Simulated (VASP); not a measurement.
# LiH4BrO2 (P-1) in VASP: single point with PBE

Aim: the single point of LiH4BrO2 with PBE.

Program: VASP 6.6.1. These are calculated values, not measurements. Logs are shortened: lines on timing, memory, paths and dates and some standing lists are left out, and cuts for length are marked.

## Step 1: The structure

The typed cell holds 16 atoms: a = 5.343 Å, b = 6.448 Å, c = 6.457 Å, α = 63.69°, β = 82.04°, γ = 65.57°.

The cell was built by a generator and needn't be a form met in nature.

## Step 2: Single point, PBE

INCAR

```
ALGO = Fast ; EDIFF = 1E-6
ENCUT = 520 ; GGA = PE
ISIF = 2 ; ISMEAR = -1
LASPH = True ; LCHARG = False
LREAL = Auto ; LWAVE = False
NBANDS = 40 ; NELM = 80
PREC = Accurate ; SIGMA = 0.1
```

KPOINTS

```
Automatic mesh
0
Gamma
  4 4 3
  0.5 0 0.5
```

POSCAR

```
LiH4BrO2
1.0
    5.3426160000      0.0000000000      0.0000000000
    2.6672050000      5.8708400000      0.0000000000
    0.8937830000      2.7371120000      5.7798960000
Br Li O H
2 2 4 8
Direct
    0.2554400000      0.1220400000      0.2332200000
    0.7445600000      0.8779600000      0.7667800000
    0.3090000000      0.3780000000      0.4830000000
    0.6910000000      0.6220000000      0.5170000000
    0.9858000000      0.7182000000      0.2951000000
    0.0142000000      0.2818000000      0.7049000000
    0.6131000000      0.4807000000      0.2914000000
    0.3869000000      0.5193000000      0.7086000000
    0.9789460000      0.8621330000      0.3150710000
    0.0210540000      0.1378670000      0.6849290000
    0.8081130000      0.3717320000      0.3015090000
    0.1918870000      0.6282680000      0.6984910000
    0.5835200000      0.6224710000      0.1389050000
    0.4164800000      0.3775290000      0.8610950000
    0.9671630000      0.7793010000      0.1274840000
    0.0328370000      0.2206990000      0.8725160000
```

Potentials or basis: VASP PAW PBE potentials, release 64 (Br, Li_sv, O, H).

On the command line:

```
$ cat potpaw_PBE.64/Br/POTCAR potpaw_PBE.64/Li_sv/POTCAR potpaw_PBE.64/O/POTCAR potpaw_PBE.64/H/POTCAR > POTCAR
$ mpirun -np 1 vasp_std > vasp.out
```

OUTCAR:

```text
EDIFF = 1E-6
   ENCUT = 520
   GGA = PE
   ISIF = 2
   ISMEAR = -1
   LASPH = True
   LREAL = Auto
   NELM = 80
   PREC = Accurate

 ion  position               nearest neighbor table
   1  0.255  0.122  0.233-
   2  0.745  0.878  0.767-
   3  0.309  0.378  0.483-   7 2.05   6 2.08   5 2.09   8 2.19
   4  0.691  0.622  0.517-   8 2.05   5 2.08   6 2.09   7 2.19
   5  0.986  0.718  0.295-   9 0.98  15 0.98   4 2.08   3 2.09
   6  0.014  0.282  0.705-  10 0.98  16 0.98   3 2.08   4 2.09
   7  0.613  0.481  0.291-  11 0.98  13 0.98   3 2.05   4 2.19
   8  0.387  0.519  0.709-  12 0.98  14 0.98   4 2.05   3 2.19
   9  0.979  0.862  0.315-   5 0.98
  10  0.021  0.138  0.685-   6 0.98
  11  0.808  0.372  0.302-   7 0.98
  12  0.192  0.628  0.698-   8 0.98
  13  0.584  0.622  0.139-   7 0.98
  14  0.416  0.378  0.861-   8 0.98
  15  0.967  0.779  0.127-   5 0.98
  16  0.033  0.221  0.873-   6 0.98

  LATTYP: Found a triclinic cell.
 ALAT       =     7.7904489558
 B/A-ratio  =     1.2436277010
 C/A-ratio  =     2.6716086864
 COS(alpha) =     0.0010039495
 COS(beta)  =     0.6538689390
 COS(gamma) =     0.7484108138

  Lattice vectors:

 A1 = (  -4.4488330000,   2.7371120000,   5.7798960000)
 A2 = (  -7.1160380000,  -3.1337280000,   5.7798960000)
 A3 = (   1.7793600000,  17.2159040000,  11.5597920000)

Analysis of symmetry for initial positions (statically):
=====================================================================
 Subroutine PRICEL returns:
 Original cell was already a primitive cell.

 Routine SETGRP: Setting up the symmetry group for a
 triclinic supercell.

 Subroutine GETGRP returns: Found  2 space group operations
 (whereof  2 operations were pure point group operations)
 out of a pool of  2 trial point group operations.

The static configuration has the point symmetry S_2 .

Analysis of symmetry for dynamics (positions and initial velocities):
=====================================================================
 Subroutine PRICEL returns:
 Original cell was already a primitive cell.

 Routine SETGRP: Setting up the symmetry group for a
 triclinic supercell.

 Subroutine GETGRP returns: Found  2 space group operations
 (whereof  2 operations were pure point group operations)
 out of a pool of  2 trial point group operations.

The dynamic configuration has the point symmetry S_2 .

 Subroutine INISYM returns: Found  2 space group operations
 (whereof  2 operations are pure point group operations),
 and found     1 'primitive' translations

----------------------------------------------------------------------------------------

                                     Primitive cell

  volume of cell :     181.2902

  direct lattice vectors                    reciprocal lattice vectors
     5.342616000  0.000000000  0.000000000     0.187174223 -0.085035876  0.011325390
     2.667205000  5.870840000  0.000000000     0.000000000  0.170333376 -0.080662616
     0.893783000  2.737112000  5.779896000     0.000000000  0.000000000  0.173013494

  length of vectors
     5.342616000  6.448313331  6.457385533     0.205896951  0.188467283  0.173013494

  position of ions in fractional coordinates (direct lattice)
     0.255440000  0.122040000  0.233220000
     0.744560000  0.877960000  0.766780000
     0.309000000  0.378000000  0.483000000
     0.691000000  0.622000000  0.517000000
     0.985800000  0.718200000  0.295100000
     0.014200000  0.281800000  0.704900000
[... 8 lines left out ...]
     0.967163000  0.779301000  0.127484000
     0.032837000  0.220699000  0.872516000

  ion indices of the primitive-cell ions
   primitive index   ion index
                 1           1
                 2           2
                 3           3
                 4           4
                 5           5
                 6           6
[... 8 lines left out ...]
                15          15
                16          16

----------------------------------------------------------------------------------------

 KPOINTS: Automatic mesh

Automatic generation of k-mesh.
 Grid dimensions read from file:
 generate k-points for:    4    4    3

 Generating k-lattice:

  Cartesian coordinates                     Fractional coordinates (reciprocal lattice)
     0.046793556 -0.021258969  0.002831348     0.250000000 -0.000000000 -0.000000000
     0.000000000  0.042583344 -0.020165654     0.000000000  0.250000000  0.000000000
     0.000000000  0.000000000  0.057671165     0.000000000  0.000000000  0.333333333

  Length of vectors
     0.051474238  0.047116821  0.057671165

  Shift w.r.t. Gamma in fractional coordinates (k-lattice)
     0.500000000  0.000000000  0.500000000

 Subroutine IBZKPT returns following result:
 ===========================================

 Found     24 irreducible k-points:

 Following reciprocal coordinates:
            Coordinates               Weight
  0.125000  0.000000  0.166667      2.000000
  0.375000  0.000000  0.166667      2.000000
 -0.375000 -0.000000  0.166667      2.000000
 -0.125000  0.000000  0.166667      2.000000
  0.125000  0.250000  0.166667      2.000000
  0.375000  0.250000  0.166667      2.000000
[... 16 lines left out ...]
  0.125000  0.500000  0.500000      2.000000
  0.375000  0.500000  0.500000      2.000000
   k-points           NKPTS =     24   k-points in BZ     NKDIM =     24   number of bands    NBANDS=     40
   number of dos      NEDOS =    301   number of ions     NIONS =     16
   total plane-waves  NPLWV =  92160
   dimension x,y,z NGX =    40 NGY =   48 NGZ =   48
   dimension x,y,z NGXF=    80 NGYF=   96 NGZF=   96
   ions per type =               2   2   4   8
   NGX,Y,Z   is equivalent  to a cutoff of  12.45, 12.38, 12.36 a.u.
   NGXF,Y,Z  is equivalent  to a cutoff of  24.89, 24.75, 24.72 a.u.
 SYSTEM =  unknown system
   PREC   = accura    normal or accurate (medium, high low for compatibility)
   ISTART =      0    job   : 0-new  1-cont  2-samecut
   ICHARG =      2    charge: 1-file 2-atom 10-const
   ISPIN  =      1    spin polarized calculation?
   LNONCOLLINEAR =      F non collinear calculations
   LSORBIT =      F    spin-orbit coupling
   LASPH  =      T    aspherical Exc in radial PAW
   ENCUT  =  520.0 eV  38.22 Ry    6.18 a.u.   9.93 11.99 12.01*2*pi/ulx,y,z
   NELM   =     80;   NELMIN=  2; NELMDL= -5     # of ELM steps
   EDIFF  = 0.1E-05   stopping-criterion for ELM
   LREAL  =      T    real-space projection
   EDIFFG = 0.1E-04   stopping-criterion for IOM
   NSW    =      0    number of steps for IOM
   IBRION =     -1    ionic relax: 0-MD 1-quasi-New 2-CG
   NFREE  =      0    steps in history (QN), initial steepest desc. (CG)
   ISIF   =      2    stress and relaxation
   ISYM   =      2    0-nonsym 1-usesym 2-fastsym
   POTIM  = 0.5000    time-step for ionic-motion
   TEBEG  =    0.0;   TEEND  =   0.0 temperature during run
   PSTRESS=    0.0 pullay stress
   NELECT =      52.0000    total number of electrons
   NUPDOWN=      -1.0000    fix difference up-down
   EMIN   =  10.00;   EMAX   =-10.00  energy-range for DOS
   EFERMI =   0.00;   METHOD = LEGACY
   ISMEAR =    -1;   SIGMA  =   0.10  broadening in eV -4-tet -1-fermi 0-gaus
   EFERMI_NEDOS =   21; number of points for ismear=-14 and -15
   IALGO  =     68    algorithm
   IMIX   =      4    mixing-type and parameters
     AMIX     =   0.40;   BMIX     =  1.00
     AMIX_MAG =   1.60;   BMIX_MAG =  1.00
  volume/ion in A,a.u.               =      11.33        76.46
  Fermi-wavevector in a.u.,A,eV,Ry     =   1.079654  2.040250 15.859664  1.165652
  Thomas-Fermi vector in A             =   2.215625
   LORBIT       =      0    0 simple, 1 ext, 2 COOP (PROOUT), +10 PAW based schemes
   GGA     = PE    functional components
   LHFCALC =     F    Hartree Fock is set to
   AEXX    =    0.0000 exact exchange contribution
   IVDW    =     0    specifies the selected vdW correction
   LEPSILON=     F    determine dielectric tensor
   LRPA    =     F    only Hartree local field effects (RPA)
 non-spin polarized calculation
 RMM-DIIS sequential band-by-band and
  energy-cutoff  :      520.00
  volume of cell :      181.29
 maximum number of plane-waves:      4905
   NGX = 19   NGY = 23   NGZ = 23

 number of electron      51.9999994 magnetization

 Free energy of the ion-electron system (eV)
  ---------------------------------------------------
  ext. energy  EPLUGINS =         0.00000000
  ---------------------------------------------------
  free energy    TOTEN  =       -72.66323207 eV

  energy without entropy =      -72.66323207  energy(sigma->0) =      -72.66323207

 E-fermi :   1.3513     XC(G=0):  -8.0275

 val. band max:       -1.1068817404   @ k =   0.1250   0.2500   0.1667
 cond. band min:       3.6028238776   @ k =  -0.1250   0.0000   0.1667
 fundamental gap:      4.7097056179
 Fermi energy:         1.3512710783

 k-point     1 :       0.1250    0.0000    0.1667
  band No.  band energies     occupation
      1     -44.4079      2.00000
      2     -44.4008      2.00000
      3     -21.1355      2.00000
      4     -21.0074      2.00000
      5     -20.6977      2.00000
      6     -20.6374      2.00000
[... 30 lines left out ...]
     37       8.9537      0.00000
     38       9.3944      0.00000

 k-point     2 :       0.3750    0.0000    0.1667
  band No.  band energies     occupation
      1     -44.4059      2.00000
      2     -44.4028      2.00000
      3     -21.1123      2.00000
      4     -21.0019      2.00000
      5     -20.7289      2.00000
      6     -20.6355      2.00000
[... 30 lines left out ...]
     37       8.9838      0.00000
     38       9.6073      0.00000
[... 859 lines left out ...]
     37       8.9594      0.00000
     38       9.1987      0.00000

 k-point    24 :       0.3750    0.5000    0.5000
  band No.  band energies     occupation
      1     -44.4059      2.00000
      2     -44.4028      2.00000
      3     -21.1126      2.00000
      4     -20.9959      2.00000
      5     -20.7231      2.00000
      6     -20.6470      2.00000
[... 30 lines left out ...]
     37       9.1386      0.00000
     38       9.3668      0.00000
 [bands above 38 left out]

------------------------ aborting loop because EDIFF is reached ----------------------------------------

  FORCE on cell =-STRESS in cart. coord.  units (eV):
  Direction    XX          YY          ZZ          XY          YZ          ZX
  --------------------------------------------------------------------------------------
  -------------------------------------------------------------------------------------
  Total        1.0766780      1.5499193      1.2381842      0.2550996     -0.2254226      0.3019921
  in kB        9.5152937     13.6976304     10.9426274      2.2544786     -1.9922041      2.6688978
  external PRESSURE =      11.3851839 kB  Pullay stress =       0.0000000 kB

 VOLUME and BASIS-vectors are now :
 -----------------------------------------------------------------------------
  energy-cutoff  :      520.00
  volume of cell :      181.29
      direct lattice vectors                 reciprocal lattice vectors
     5.342616000  0.000000000  0.000000000     0.187174223 -0.085035876  0.011325390
     2.667205000  5.870840000  0.000000000     0.000000000  0.170333376 -0.080662616
     0.893783000  2.737112000  5.779896000     0.000000000  0.000000000  0.173013494

 POSITION                                       TOTAL-FORCE (eV/Angst)
 -----------------------------------------------------------------------------------
      1.89867      1.35483      1.34799        -0.087266      0.114794      0.042767
      7.00493      7.25313      4.43191         0.087266     -0.114794     -0.042767
      3.09077      3.54120      2.79169         0.293719      0.022616     -0.059927
      5.81283      5.06675      2.98821        -0.293719     -0.022616      0.059927
      7.44609      5.02416      1.70565        -0.042883     -0.046979      0.381917
      1.45751      3.58379      4.07425         0.042883      0.046979     -0.381917
[... 8 lines left out ...]
      7.35968      4.92409      0.73684        -0.346582     -0.204026     -0.343970
      1.54392      3.68386      5.04305         0.346582      0.204026      0.343970
 -----------------------------------------------------------------------------------
    total drift:                                0.000000      0.000000     -0.000000

  FREE ENERGIE OF THE ION-ELECTRON SYSTEM (eV)
  ---------------------------------------------------
  free  energy   TOTEN  =       -72.6632320658 eV

  energy  without entropy=      -72.6632320656  energy(sigma->0) =      -72.66323207
```

Run time: 3.6 min. Hardware: 1 thread of Intel Xeon Platinum 8488C (Sapphire Rapids), shared host; peak memory 0.35 GiB.

Results:

```yaml
Free_energy: -72.6632 eV
Largest_force: 0.632 eV/Å
Band_gap_on_the_k_mesh: 4.71 eV, indirect (least direct gap 4.74 eV)
```

Forces on the atoms (eV/Å):
```
Br  -0.087  0.115  0.043
Br   0.087 -0.115 -0.043
Li   0.294  0.023 -0.060
Li  -0.294 -0.023  0.060
O   -0.043 -0.047  0.382
O    0.043  0.047 -0.382
O   -0.249  0.388  0.370
O    0.249 -0.388 -0.370
H    0.369  0.258 -0.021
H   -0.369 -0.258  0.021
H    0.151 -0.552 -0.267
H   -0.151  0.552  0.267
H    0.071  0.000 -0.295
H   -0.071  0.000  0.295
H   -0.347 -0.204 -0.344
H    0.347  0.204  0.344
```

Levels at points of the mesh, in eV from the valence-band top:
```tsv
k point	band 24	band 25	band 26	band 27	band 28	band 29
(0.12, 0.00, 0.17)	-0.31	-0.21	-0.08	4.72	6.72	7.24
```

Caveat: the cutoff is under 1.25 times the usual one of these potentials, so pressure, stress and relaxed cells hold a basis-set (Pulay) error. A hybrid or GW would open this gap; PBE tends to underestimate it.
